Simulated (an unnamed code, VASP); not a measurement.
# HfO2: VASP beside the unnamed code

Wanted: the spread between two codes on one cell, functional and k mesh. The cell is taken from a series of runs on this material, whose earlier steps may have relaxed, scaled, displaced or heated it; both programs get it as it stands.

Main program and level: unnamed code; plane waves, with VASP 6.6.1 beside it; PBE.

## (1) Set-up

The cell holds 3 atoms: 1 Hf and 2 O. Its edges and angles: a = 3.149 Å, b = 3.126 Å, c = 28.700 Å, α = 90.0°, β = 90.0°, γ = 120.2°. Vacuum lies along c.

Structure file:

```
Hf O
1.0
     3.14933    0.00000    0.00000
    -1.57466    2.70039    0.00000
     0.00000    0.00000   28.70000
Hf O
1 2
Cartesian
  0.0000 1.7993 10.0000
  1.5747 0.9006 11.1630
  1.5747 0.9006 8.8370
```

## (2) VASP: zone-centre phonons, PBE, pair 1

Second derivatives magnify differences that forces hide, and they need a tight electronic threshold.

Lines of VASP's logs that name or quote its potential files are left out.

INCAR reads:

```
SYSTEM = HfO2
PREC = Accurate
ENCUT = 600
EDIFF = 1E-08
NELM = 120
ISMEAR = 0
SIGMA = 0.01
LREAL = .FALSE.
ALGO = Normal
GGA = PE
NBANDS = 17
LASPH = .TRUE.
LORBIT = 11
LWAVE = .FALSE.
LCHARG = .FALSE.
ISIF = 2
IBRION = 8
GGA_COMPAT = .FALSE.
EFERMI = MIDGAP
NELMDL = -8
KPAR = 2
```

POSCAR reads:

```
HfO2
1.0
    3.1493265394      0.0000000000      0.0000000000
   -1.5746632697      2.7003928594      0.0000000000
    0.0000000000      0.0000000000     28.7000000000
Hf O
1 2
Direct
    0.3331550984      0.6663101969      0.3484320557
    0.6667557840      0.3335115682      0.3889542648
    0.6667557840      0.3335115682      0.3079098465
```

KPOINTS reads:

```
Automatic mesh
0
Gamma
12 12 1
0 0 0
```

PAW data sets: Hf_pv and O (PBE family, release 64).

The run is started by

```bash
$ mpirun -np 2 vasp_std
```

Numbers of over 12 decimals in the logs are rounded to 6 here.

Output:

```text
[banner, memory and clock lines left out]
running    2 mpi-ranks, on    1 nodes
 distrk:  each k-point on    1 cores,    2 groups
 distr:  one band on    1 cores,    1 groups

 POSCAR found type information on POSCAR HfO
 POSCAR found :  2 types and       3 ions
 LDA part: xc-table for (Slater+PW92), standard interpolation
 POSCAR, INCAR and KPOINTS ok, starting setup
 FFT: planning ... GRIDC
 FFT: planning ... GRID_SOFT
 FFT: planning ... GRID
 WAVECAR not read
 entering main loop
       N       E                     dE             d eps       ncg     rms          rms(c)
DAV:   1     0.148980320896E+03    0.14898E+03   -0.10839E+04  1806   0.107E+03
DAV:   2    -0.124497714441E+02   -0.16143E+03   -0.15558E+03  1992   0.222E+02
DAV:   3    -0.334144352512E+02   -0.20965E+02   -0.20891E+02  1809   0.833E+01
DAV:   4    -0.337628325904E+02   -0.34840E+00   -0.34732E+00  2258   0.120E+01
DAV:   5    -0.337658837732E+02   -0.30512E-02   -0.30477E-02  1972   0.109E+00
DAV:   6    -0.337659538422E+02   -0.70069E-04   -0.70037E-04  2181   0.158E-01
DAV:   7    -0.337659563465E+02   -0.25043E-05   -0.25034E-05  2051   0.272E-02
DAV:   8    -0.337659564524E+02   -0.10587E-06   -0.10586E-06  2203   0.540E-03    0.481E+01
DAV:   9    -0.284251685947E+02    0.53408E+01   -0.26698E+01  1626   0.351E+01    0.456E+01
DAV:  10    -0.281932553871E+02    0.23191E+00   -0.16724E+00  1773   0.947E+00    0.322E+01
DAV:  11    -0.281597628693E+02    0.33493E-01   -0.38292E-01  1826   0.552E+00    0.862E+00
DAV:  12    -0.281364269085E+02    0.23336E-01   -0.50013E-02  1640   0.177E+00    0.144E+00
DAV:  13    -0.281364006894E+02    0.26219E-04   -0.39244E-03  2162   0.451E-01    0.564E-01
DAV:  14    -0.281363791299E+02    0.21560E-04   -0.12258E-04  1994   0.806E-02    0.245E-01
[...]
DAV:  23    -0.281367054337E+02   -0.53378E-05   -0.20875E-07  1962   0.107E-03    0.202E-04
DAV:  24    -0.281367072295E+02   -0.17958E-05   -0.30101E-08  1854   0.424E-04    0.222E-04
DAV:  25    -0.281367077994E+02   -0.56992E-06   -0.47953E-09  1677   0.207E-04    0.979E-05
DAV:  26    -0.281367082241E+02   -0.42473E-06   -0.60239E-09  1633   0.206E-04    0.107E-04
DAV:  27    -0.281367082608E+02   -0.36679E-07    0.25910E-10  1511   0.623E-05    0.644E-06
DAV:  28    -0.281367082759E+02   -0.15118E-07    0.35477E-10  1024   0.349E-05    0.231E-05
DAV:  29    -0.281367082878E+02   -0.11850E-07    0.37840E-10  1171   0.316E-05    0.432E-06
DAV:  30    -0.281367082903E+02   -0.25543E-08    0.41070E-10  1043   0.162E-05
   1 F= -.28136708E+02 E0= -.28136708E+02  d E =0.000000E+00
 Linear response reoptimize wavefunctions to high precision
DAV:   1    -0.281367082894E+02    0.93587E-09    0.40642E-10  1252   0.689E-06
DAV:   2    -0.281367082894E+02    0.12733E-10    0.40953E-10   809   0.189E-06
 Linear response DOF=           6
 Linear response progress:
  Degree of freedom:   1/  6
       N       E                     dE             d eps       ncg     rms          rms(c)
RMM:   1    -0.217888591118E+00   -0.21789E+00    0.27710E+00  2939   0.103E+01
RMM:   2    -0.211321196837E+00    0.65674E-02   -0.26230E-02  3909   0.118E+00    0.103E+00
RMM:   3    -0.210895592075E+00    0.42560E-03   -0.69637E-04  4738   0.180E-01    0.583E-01
RMM:   4    -0.210143364411E+00    0.75223E-03   -0.16305E-04  5260   0.981E-02    0.188E-01
RMM:   5    -0.209906503700E+00    0.23686E-03   -0.15678E-04  5311   0.333E-02    0.238E-02
RMM:   6    -0.209912695803E+00   -0.61921E-05   -0.38428E-05  5261   0.116E-02    0.216E-02
RMM:   7    -0.209908098056E+00    0.45977E-05   -0.91076E-06  5812   0.306E-03    0.192E-02
RMM:   8    -0.209895613880E+00    0.12484E-04    0.28957E-06  5118   0.234E-03    0.839E-03
RMM:   9    -0.209898214057E+00   -0.26002E-05   -0.53220E-06  5344   0.804E-04    0.230E-03
RMM:  10    -0.209897938216E+00    0.27584E-06   -0.18323E-06  5825   0.289E-04    0.108E-03
RMM:  11    -0.209897849035E+00    0.89181E-07   -0.10415E-06  5421   0.133E-04    0.337E-05
RMM:  12    -0.209897960621E+00   -0.11159E-06   -0.66361E-07  5702   0.708E-05    0.152E-04
RMM:  13    -0.209897978964E+00   -0.18343E-07   -0.18687E-07  5651   0.423E-05    0.263E-05
RMM:  14    -0.209897994867E+00   -0.15903E-07   -0.99227E-08  5358   0.311E-05    0.562E-05
RMM:  15    -0.209897993417E+00    0.14501E-08   -0.45914E-08  4889   0.259E-05    0.224E-06
 first order change of Fermi-energy   0.25049E-03
 force on displaced ion       1 direction 1 : -12.121  -0.003   0.000
 Linear response progress:
  Degree of freedom:   2/  6
       N       E                     dE             d eps       ncg     rms          rms(c)
RMM:   1    -0.217563809325E+00   -0.21756E+00    0.27873E+00  1707   0.103E+01
RMM:   2    -0.211088913296E+00    0.64749E-02   -0.30563E-02  2268   0.119E+00    0.104E+00
RMM:   3    -0.210298025237E+00    0.79089E-03   -0.11275E-03  2720   0.180E-01    0.587E-01
RMM:   4    -0.209516254094E+00    0.78177E-03   -0.23015E-04  3015   0.965E-02    0.196E-01
RMM:   5    -0.209255809740E+00    0.26044E-03   -0.12212E-04  3081   0.342E-02    0.228E-02
RMM:   6    -0.209264319907E+00   -0.85102E-05   -0.18603E-05  3031   0.119E-02    0.211E-02
RMM:   7    -0.209261051197E+00    0.32687E-05    0.25968E-06  3341   0.325E-03    0.180E-02
RMM:   8    -0.209258512532E+00    0.25387E-05    0.26938E-07  3111   0.108E-03    0.117E-02
[...]
RMM:  14    -0.302335571013E+00   -0.16079E-05   -0.73466E-06  2889   0.107E-03    0.844E-04
RMM:  15    -0.302334550931E+00    0.10201E-05    0.22541E-06  2907   0.379E-04    0.210E-04
RMM:  16    -0.302334912649E+00   -0.36172E-06    0.18918E-06  2897   0.255E-04    0.160E-04
RMM:  17    -0.302335314369E+00   -0.40172E-06   -0.10386E-06  2825   0.172E-04    0.791E-05
RMM:  18    -0.302335501186E+00   -0.18682E-06   -0.14556E-06  2995   0.796E-05    0.669E-05
RMM:  19    -0.302335560775E+00   -0.59589E-07   -0.31842E-07  2872   0.125E-04    0.399E-05
RMM:  20    -0.302335607095E+00   -0.46320E-07   -0.31549E-07  2908   0.685E-05    0.141E-05
RMM:  21    -0.302335558738E+00    0.48357E-07   -0.41312E-07  2831   0.508E-05    0.189E-05
RMM:  22    -0.302335554622E+00    0.41156E-08   -0.23093E-08  2801   0.319E-05    0.208E-06
 first order change of Fermi-energy   0.16497E-03
 force on displaced ion       1 direction 3 :   0.000   0.002 -27.434
 Linear response progress:
  Degree of freedom:   4/  6
       N       E                     dE             d eps       ncg     rms          rms(c)
RMM:   1    -0.360773137652E+00   -0.36077E+00    0.30587E-01  5790   0.382E+00
RMM:   2    -0.357641770256E+00    0.31314E-02   -0.83358E-03  3833   0.622E-01    0.592E-01
RMM:   3    -0.358934824459E+00   -0.12931E-02   -0.73619E-04  3847   0.179E-01    0.356E-01
RMM:   4    -0.361299068826E+00   -0.23642E-02   -0.70281E-04  3757   0.183E-01    0.302E-02
RMM:   5    -0.360963105545E+00    0.33596E-03   -0.41330E-05  4160   0.364E-02    0.205E-02
RMM:   6    -0.360850780928E+00    0.11232E-03   -0.36142E-06  4286   0.127E-02    0.107E-02
RMM:   7    -0.360856835182E+00   -0.60543E-05   -0.39843E-07  4461   0.352E-03    0.630E-03
RMM:   8    -0.360855673467E+00    0.11617E-05   -0.25315E-07  4761   0.104E-03    0.402E-03
RMM:   9    -0.360859151821E+00   -0.34784E-05    0.11067E-07  4592   0.692E-04    0.138E-03
RMM:  10    -0.360859882951E+00   -0.73113E-06    0.32046E-08  4695   0.458E-04    0.267E-04
RMM:  11    -0.360859017332E+00    0.86562E-06   -0.84675E-09  4466   0.131E-04    0.524E-05
RMM:  12    -0.360859113405E+00   -0.96073E-07   -0.23935E-07  5004   0.588E-05    0.358E-05
RMM:  13    -0.360859180464E+00   -0.67058E-07   -0.30702E-08  4874   0.397E-05    0.115E-05
RMM:  14    -0.360859185558E+00   -0.50940E-08    0.16225E-08  4716   0.359E-05    0.118E-05
 first order change of Fermi-energy   0.81583E-04
 force on displaced ion       2 direction 1 :  -1.805   0.047  -0.003
 Linear response progress:
  Degree of freedom:   5/  6
       N       E                     dE             d eps       ncg     rms          rms(c)
RMM:   1    -0.361537141146E+00   -0.36154E+00    0.29583E-01  3325   0.382E+00
RMM:   2    -0.357496074635E+00    0.40411E-02   -0.87288E-03  2211   0.632E-01    0.594E-01
RMM:   3    -0.358799448042E+00   -0.13034E-02   -0.77117E-04  2254   0.180E-01    0.358E-01
RMM:   4    -0.361171489924E+00   -0.23720E-02   -0.69531E-04  2160   0.182E-01    0.299E-02
RMM:   5    -0.360836627222E+00    0.33486E-03   -0.41868E-05  2407   0.361E-02    0.206E-02
RMM:   6    -0.360723875873E+00    0.11275E-03   -0.36387E-06  2461   0.127E-02    0.108E-02
RMM:   7    -0.360727821235E+00   -0.39454E-05   -0.47283E-07  2624   0.342E-03    0.698E-03
RMM:   8    -0.360727190776E+00    0.63046E-06   -0.55351E-08  2693   0.135E-03    0.348E-03
RMM:   9    -0.360729643741E+00   -0.24530E-05   -0.20967E-09  2643   0.816E-04    0.105E-03
RMM:  10    -0.360731756087E+00   -0.21123E-05   -0.91093E-09  2713   0.475E-04    0.481E-04
RMM:  11    -0.360731866928E+00   -0.11084E-06    0.84078E-09  2744   0.120E-04    0.107E-04
RMM:  12    -0.360731441031E+00    0.42590E-06    0.94661E-09  2531   0.695E-05    0.499E-05
RMM:  13    -0.360731488336E+00   -0.47305E-07    0.18350E-08  2783   0.471E-05    0.188E-05
RMM:  14    -0.360731505840E+00   -0.17503E-07    0.54140E-08  2657   0.390E-05    0.129E-05
RMM:  15    -0.360731485467E+00    0.20373E-07    0.27105E-08  2680   0.356E-05    0.265E-06
RMM:  16    -0.360731487592E+00   -0.21258E-08    0.37114E-08  2626   0.393E-05    0.516E-06
 first order change of Fermi-energy  -0.16893E+00
 force on displaced ion       2 direction 2 :  -0.000  -1.860  -0.193
 Linear response progress:
  Degree of freedom:   6/  6
       N       E                     dE             d eps       ncg     rms          rms(c)
RMM:   1    -0.407419609278E+00   -0.40742E+00    0.27130E-01  3188   0.372E+00
RMM:   2    -0.399787849287E+00    0.76318E-02   -0.81961E-03  2162   0.603E-01    0.617E-01
RMM:   3    -0.400328739715E+00   -0.54089E-03   -0.14490E-03  2313   0.219E-01    0.446E-01
RMM:   4    -0.401960829276E+00   -0.16321E-02   -0.21971E-03  2452   0.260E-01    0.114E-01
RMM:   5    -0.401607913328E+00    0.35292E-03   -0.31637E-04  2276   0.105E-01    0.373E-02
RMM:   6    -0.401398752597E+00    0.20916E-03   -0.22869E-05  2502   0.262E-02    0.227E-02
RMM:   7    -0.401260956969E+00    0.13780E-03   -0.21435E-06  2534   0.142E-02    0.915E-03
RMM:   8    -0.401237848579E+00    0.23108E-04   -0.16697E-06  2489   0.398E-03    0.401E-03
RMM:   9    -0.401206270876E+00    0.31578E-04   -0.10392E-06  2522   0.319E-03    0.126E-03
RMM:  10    -0.401180779716E+00    0.25491E-04   -0.31888E-06  2651   0.466E-03    0.241E-03
RMM:  11    -0.401167823540E+00    0.12956E-04   -0.73143E-07  2643   0.185E-03    0.727E-04
RMM:  12    -0.401160338289E+00    0.74853E-05    0.24203E-07  2733   0.124E-03    0.168E-04
RMM:  13    -0.401158191295E+00    0.21470E-05   -0.66983E-07  2801   0.993E-04    0.427E-04
RMM:  14    -0.401157210202E+00    0.98109E-06    0.51425E-08  2758   0.420E-04    0.503E-05
RMM:  15    -0.401156323925E+00    0.88628E-06   -0.37325E-07  2794   0.259E-04    0.647E-05
RMM:  16    -0.401155912518E+00    0.41141E-06    0.94196E-09  2786   0.167E-04    0.763E-05
RMM:  17    -0.401155688671E+00    0.22385E-06    0.93573E-08  2782   0.144E-04    0.903E-06
RMM:  18    -0.401155633730E+00    0.54941E-07    0.89738E-08  2759   0.101E-04    0.185E-05
RMM:  19    -0.401155598216E+00    0.35514E-07   -0.49899E-08  2679   0.894E-05    0.301E-06
RMM:  20    -0.401155582652E+00    0.15564E-07    0.61368E-08  2581   0.538E-05    0.182E-06
RMM:  21    -0.401155569467E+00    0.13184E-07    0.15030E-08  2533   0.521E-05    0.109E-06
RMM:  22    -0.401155564656E+00    0.48114E-08    0.59063E-08  2422   0.423E-05    0.945E-07
 first order change of Fermi-energy  -0.24613E+01
 force on displaced ion       2 direction 3 :  -0.000  -0.159 -20.457
 Linear response finished
```

Parts of OUTCAR (step 2):

```text
ion  position               nearest neighbor table
   1  0.333  0.666  0.348-   2 2.14   3 2.14   2 2.15   2 2.15   3 2.15   3 2.15
   2  0.667  0.334  0.389-   1 2.14   1 2.15   1 2.15
   3  0.667  0.334  0.308-   1 2.14   1 2.15   1 2.15

  LATTYP: Found a base centered orthorhombic cell.
 ALAT       =     3.1493265394
 B/A-ratio  =     1.7149017897
 C/A-ratio  =     9.1130594560

 Subroutine GETGRP returns: Found  4 space group operations
 (whereof  2 operations were pure point group operations)

The static configuration has the point symmetry C_1h.
 The point group associated with its full space group is C_2v.

 Found     43 irreducible k-points:

   k-points           NKPTS =     43   k-points in BZ     NKDIM =     43   number of bands    NBANDS=     17

   dimension x,y,z NGX =    28 NGY =   28 NGZ =  240
   dimension x,y,z NGXF=    56 NGYF=   56 NGZF=  480

   ENCUT  =  600.0 eV  44.10 Ry    6.64 a.u.   6.29  6.24 57.32*2*pi/ulx,y,z

   NELECT =      22.0000    total number of electrons

 k-points in reciprocal lattice and weights: Automatic mesh
   0.00000000  0.00000000  0.00000000       0.007
   0.08333333  0.00000000  0.00000000       0.028
   0.16666667  0.00000000  0.00000000       0.028
   0.25000000  0.00000000  0.00000000       0.028
   0.33333333  0.00000000  0.00000000       0.028
   0.41666667 -0.00000000  0.00000000       0.028
   0.50000000  0.00000000  0.00000000       0.014
   0.00000000  0.08333333  0.00000000       0.014
   0.08333333  0.08333333  0.00000000       0.028
[...]
0.16666667  0.41666667  0.00000000       0.014
   0.00000000  0.50000000  0.00000000       0.007

 average (electrostatic) potential at core
       1 -48.1461       2 -80.2735       3 -80.2734

  Total       -1.4213425     -0.9651572     -0.4417963      0.0000000      0.0000000      0.0000000
  in kB       -9.3300243     -6.3355174     -2.9000544      0.0000000      0.0000000      0.0000000
  external PRESSURE =      -6.1885320 kB  Pullay stress =       0.0000000 kB

  energy-cutoff  :      600.00
  volume of cell :      244.08
      direct lattice vectors                 reciprocal lattice vectors
     3.149326539  0.000000000  0.000000000     0.317528204  0.185158244  0.000000000
    -1.574663270  2.700392859  0.000000000     0.000000000  0.370316488  0.000000000
     0.000000000  0.000000000 28.700000000     0.000000000  0.000000000  0.034843206

 POSITION                                       TOTAL-FORCE (eV/Angst)
 -----------------------------------------------------------------------------------
     -0.00000      1.79930     10.00000        -0.000000      0.003394     -0.000000
      1.57466      0.90061     11.16299         0.000000     -0.001697     -0.154221
      1.57466      0.90061      8.83701         0.000000     -0.001697      0.154221
 -----------------------------------------------------------------------------------
    total drift:                                0.000001     -0.000005     -0.000118

 Eigenvectors and eigenvalues of the dynamical matrix
 ----------------------------------------------------

   1 f  =   20.382180 THz   128.065011 2PiTHz  679.876330 cm-1    84.293884 meV
             X         Y         Z           dx          dy          dz
     -0.000000  1.799299 10.000000    -0.000000    0.003246   -0.000000
      1.574663  0.900612 11.162987     0.000000   -0.005552   -0.707081
      1.574663  0.900612  8.837013     0.000000   -0.005552    0.707081

   2 f  =   15.720949 THz    98.777637 2PiTHz  524.394419 cm-1    65.016592 meV
             X         Y         Z           dx          dy          dz
     -0.000000  1.799299 10.000000    -0.000000    0.000000    0.389865
      1.574663  0.900612 11.162987     0.000000   -0.008095   -0.651105
      1.574663  0.900612  8.837013     0.000000    0.008095   -0.651105

   3 f  =   10.522589 THz    66.115376 2PiTHz  350.995784 cm-1    43.517911 meV
             X         Y         Z           dx          dy          dz
     -0.000000  1.799299 10.000000    -0.000000   -0.389575    0.000000
      1.574663  0.900612 11.162987     0.000000    0.651214   -0.006007
      1.574663  0.900612  8.837013     0.000000    0.651214    0.006007

   4 f  =   10.453453 THz    65.680984 2PiTHz  348.689668 cm-1    43.231989 meV
             X         Y         Z           dx          dy          dz
     -0.000000  1.799299 10.000000     0.389723   -0.000000   -0.000000
      1.574663  0.900612 11.162987    -0.651197    0.000000   -0.000000
      1.574663  0.900612  8.837013    -0.651197    0.000000   -0.000000

   5 f  =    0.001878 THz     0.011797 2PiTHz    0.062629 cm-1     0.007765 meV
             X         Y         Z           dx          dy          dz
     -0.000000  1.799299 10.000000     0.000000    0.000000    0.920860
      1.574663  0.900612 11.162987     0.000000   -0.000220    0.275696
      1.574663  0.900612  8.837013     0.000000    0.000220    0.275696

   6 f/i=    0.002066 THz     0.012978 2PiTHz    0.068898 cm-1     0.008542 meV
             X         Y         Z           dx          dy          dz
     -0.000000  1.799299 10.000000     0.920932    0.000000   -0.000000
      1.574663  0.900612 11.162987     0.275576    0.000000   -0.000000
      1.574663  0.900612  8.837013     0.275576    0.000000   -0.000000

   7 f/i=    0.003905 THz     0.024539 2PiTHz    0.130273 cm-1     0.016152 meV
             X         Y         Z           dx          dy          dz
     -0.000000  1.799299 10.000000     0.000000   -0.920989    0.000000
      1.574663  0.900612 11.162987     0.000000   -0.275481    0.000049
      1.574663  0.900612  8.837013     0.000000   -0.275481   -0.000049

   8 f/i=    6.094850 THz    38.295074 2PiTHz  203.302324 cm-1    25.206264 meV
             X         Y         Z           dx          dy          dz
     -0.000000  1.799299 10.000000    -0.000000   -0.000000    0.004750
      1.574663  0.900612 11.162987    -0.000000    0.707060   -0.007369
      1.574663  0.900612  8.837013     0.000000   -0.707060   -0.007369

   9 f/i=    6.125861 THz    38.489919 2PiTHz  204.336724 cm-1    25.334514 meV
             X         Y         Z           dx          dy          dz
     -0.000000  1.799299 10.000000     0.000000    0.000000    0.000000
      1.574663  0.900612 11.162987     0.707107    0.000000   -0.000000
      1.574663  0.900612  8.837013    -0.707107   -0.000000   -0.000000

 ELASTIC MODULI CONTR FROM IONIC RELAXATION (kBar)
 Direction    XX          YY          ZZ          XY          YZ          ZX
 --------------------------------------------------------------------------------
 XX         -16.1771    -16.0055    -88.6648     -0.0000      0.0000      0.0000
 YY         -16.0055    -17.6276    -89.7088     -0.0000      0.0000     -0.0000
 ZZ         -88.6648    -89.7088   -488.1583     -0.0000      0.0000      0.0000
 XY          -0.0000     -0.0000     -0.0000     -0.3851     -0.0000      0.0000
 YZ           0.0000      0.0000      0.0000     -0.0000     -0.0380      0.0000
 ZX           0.0000     -0.0000      0.0000      0.0000      0.0000     -0.0000
 --------------------------------------------------------------------------------
```

Harder data sets than Hf_pv exist (the GW ones), and pressures, volumes and forces can shift noticeably with them.

[end of part 1 of 2]

[Lines on the potential files, build, host, timing and source positions are cut from VASP's logs without a mark.]

[Logs are printed without paths, hosts, clocks, repeated set-up lines and the standing remarks that a program may print on its own settings, such as how far it seeks lower states.]

[Hosts, paths, dates, database ids (printed as entryN), source tags and the programs' standing remarks are cut or masked in the printed files.]

[VASP runs that did not converge can be left out without a line of their own.]
